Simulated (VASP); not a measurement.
Consider the following.

```
O
1.0
    3.03685    -1.77619     0.01581
    3.03685     1.77619     0.01581
   -2.52992     0.00000     3.74884
O
2
Direct
  0.02403   0.02403   0.15156
  0.97597   0.97597   0.84844
```

All values below come from HSE06 screened hybrid, VASP's PBE PAW potentials (set 64) (plane waves; VASP). Numerical set-up: 500 eV cut-off, 6×6×6 Γ-centred mesh, Gaussian smearing of 0.050 eV, potentials O.

The run has a spin-polarised start. Other spin orders were not tried in this run. With one O₂ molecule per cell, antiferromagnetic order between molecules, as in real α-oxygen, can't form.

Question: Estimate the cell moment, energy per atom (σ→0), pressure, largest force, band gap (over mesh and band path) with the smallest direct gap where there is one.

Answer: 
- band gap (over mesh and band path) = 4.45 eV
- smallest direct gap (over mesh and band path) = 4.60 eV
- cell moment = 2.00 μB
- energy per atom (σ→0) = -6.991 eV/atom
- pressure = -3.03 GPa
- largest force = 1.874 eV/Å

Question: Give the moment on each site (PAW-sphere projection).

Answer: 
```csv
site,moment (μB)
O1,0.84
O2,0.84
```

Total energies compare only between runs with the same potentials, cut-off and functional.

The structure comes from a computed database's O entry (C2/m); how it stands against other phases isn't given here. It was relaxed first, which changed the volume by +17 %. The cell and the atomic positions come from a PBE relaxation and were held fixed under HSE06. The large force pulls the two atoms of the O₂ molecule together, since PBE's bond is too long for HSE06, and the negative pressure comes mainly from this stretched bond, not from the packing of the molecules.
